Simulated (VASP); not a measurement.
Given:

```
Cr
1.0
    2.81479     0.00000     0.00000
    0.00000     2.81479     0.00000
    0.00000     0.00000     2.81479
Cr
2
Direct
  0.00000   0.00000   0.00000
  0.50000   0.50000   0.50000
```

Computed with vdW-DF-cx, VASP's PBE PAW potentials (set 64) (plane waves; VASP 6.6.1). Run with 520 eV cut-off, 14×14×14 Γ-centred mesh, tetrahedra with Blöchl corrections, potentials Cr_pv.

Tabulate the total density of states (states/eV per cell) against energy (eV; zero at the valence-band maximum or, without a gap, the Fermi level).

```
E (eV) | DOS (states/eV)
    -9.95 |  0.00
    -9.57 |  0.00
    -9.28 |  0.00
    -8.90 |  0.00
    -8.62 |  0.00
    -8.24 |  0.00
    -7.85 |  0.02
    -7.57 |  0.07
    -7.19 | # 0.11
    -6.81 | # 0.14
    -6.52 | # 0.17
    -6.14 | # 0.21
    -5.85 | ## 0.25
    -5.47 | ## 0.31
    -5.09 | ## 0.40
    -4.80 | ### 0.53
    -4.42 | ########### 1.70
    -4.14 | ############# 2.00
    -3.76 | ################# 2.67
    -3.38 | ############## 2.26
    -3.09 | ########## 1.51
    -2.71 | ######## 1.23
    -2.33 | ######################## 3.82
    -2.04 | ################## 2.82
    -1.66 | #################### 3.25
    -1.38 | ############################## 4.70
    -0.99 | ############### 2.38
    -0.61 | ####### 1.11
    -0.33 | ####### 1.09
     0.05 | ######## 1.23
     0.34 | ############# 2.14
     0.72 | ###################### 3.50
     1.10 | ############################## 4.77
     1.39 | ############################ 4.49
     1.77 | ########################## 4.12
```
The table stops here because the run kept only 16 bands, four more than its 24 electrons would fill: towards its upper end states may be missing, and more follow above it. Within 2 eV below the Fermi level the largest weight inside VASP's projection spheres is Cr d.

The crystal is bcc Cr, in the two-atom cubic cell. It was relaxed first, which changed the volume by -7 %. The run is not spin-polarised, so no magnetic state was tried, though chromium's ground state is antiferromagnetic.
